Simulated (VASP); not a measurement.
# C₂H₄O₂: screened Coulomb integrals of an active space by constrained RPA

C₂H₄O₂, molecule in box, 8 atoms in the cell. PBE, constrained RPA for the effective Coulomb interaction; PAW potentials C_GW, O_GW, H_GW (PBE set).

Target states: HOMO-1 to LUMO+1; Empty bands asked for: 150; Cutoff of the response function (eV): 100.

## Input

INCAR.step1:
```
ALGO = Normal ; EDIFF = 1E-7
ENCUT = 420 ; GGA = PE
ISMEAR = -1 ; LASPH = T
LCHARG = F ; LWAVE = T
NELM = 150 ; PREC = Accurate
SIGMA = 0.02
```

INCAR.step2, as INCAR.step1 but for:
```
- ALGO = Normal
- NELM = 150
+ ALGO = Exact
+ LOPTICS = T
+ NBANDS = 162
+ NELM = 1
```

INCAR.step3:
```
ENCUT = 420
PREC = Accurate
ISMEAR = -1
SIGMA = 0.02
LASPH = T
GGA = PE
ALGO = CRPA
NBANDS = 164
ENCUTGW = 100
PRECFOCK = Fast
LOCALIZED_BASIS = BLOCH
LWAVE = F
LCHARG = F
NCRPA_BANDS = 11 12 13 14
NTARGET_STATES = 11 12 13 14
```

KPOINTS:
```
k-points
0
Gamma
  1 1 1
```

POSCAR:
```
H2CO
1.0
    7.6900000000      0.0000000000      0.0000000000
    0.0000000000      9.1500000000      0.0000000000
    0.0000000000      0.0000000000      7.2100000000
C O H
2 2 4
Direct
    0.4616450000      0.6347923500      0.5199930600
    0.5015669700      0.4812950800      0.5770249600
    0.6421131400      0.4346830600      0.6186338400
    0.3578868600      0.3971967200      0.5769417500
    0.4045708700      0.6352732200      0.3813661600
    0.3657672300      0.6818852500      0.6142926500
    0.5801755500      0.6994153000      0.5216296800
    0.3945188500      0.3005847000      0.6150000000
```

Commands (each step's output is kept before the next begins):
```
cat potpaw_PBE.64/C_GW/POTCAR potpaw_PBE.64/O_GW/POTCAR potpaw_PBE.64/H_GW/POTCAR > POTCAR
cp INCAR.step1 INCAR
mpirun -np 4 vasp_std > vasp.out
cp INCAR.step2 INCAR
mpirun -np 4 vasp_std > vasp.out
cp INCAR.step3 INCAR
mpirun -np 4 vasp_std > vasp.out
```

## Result

- Screened Coulomb integral, mean over all pairs of target states (eV): 6.89
- Bare Coulomb integral, mean over all pairs (eV): 9.03
- Screened exchange between different states, mean (eV): 0.31
- Bare exchange between different states, mean (eV): 0.53

Target levels:

| State | Energy (eV) | Occupation |
|---|---|---|
| 1 | -7.15 | 1.00 |
| 2 | -5.80 | 1.00 |
| 3 | -0.59 | 0.00 |
| 4 | -0.35 | 0.00 |

Screened density-density integrals (eV):

| State | 1 | 2 | 3 | 4 |
|---|---|---|---|---|
| 1 | 9.54 | 8.32 | 4.80 | 8.08 |
| 2 | 8.32 | 10.41 | 4.71 | 7.92 |
| 3 | 4.80 | 4.71 | 4.67 | 4.75 |
| 4 | 8.08 | 7.92 | 4.75 | 8.47 |

Screened exchange integrals (eV):

| State | 1 | 2 | 3 | 4 |
|---|---|---|---|---|
| 1 | 9.54 | 0.39 | 0.04 | 1.12 |
| 2 | 0.39 | 10.41 | 0.05 | 0.23 |
| 3 | 0.04 | 0.05 | 4.67 | 0.05 |
| 4 | 1.12 | 0.23 | 0.05 | 8.47 |

Bare density-density integrals (eV):

| State | 1 | 2 | 3 | 4 |
|---|---|---|---|---|
| 1 | 13.69 | 12.02 | 5.37 | 10.59 |
| 2 | 12.02 | 15.59 | 5.21 | 10.77 |
| 3 | 5.37 | 5.21 | 5.19 | 5.28 |
| 4 | 10.59 | 10.77 | 5.28 | 11.59 |

Limits: state 3 reaches far out, so the box's size bears on the integrals with it; the molecule sits in a small periodic box, and no larger one was tried.

VASP 6.6.1 took 2531 s on 4 cores (Intel Xeon 6975P-C (Granite Rapids)), a shared host.
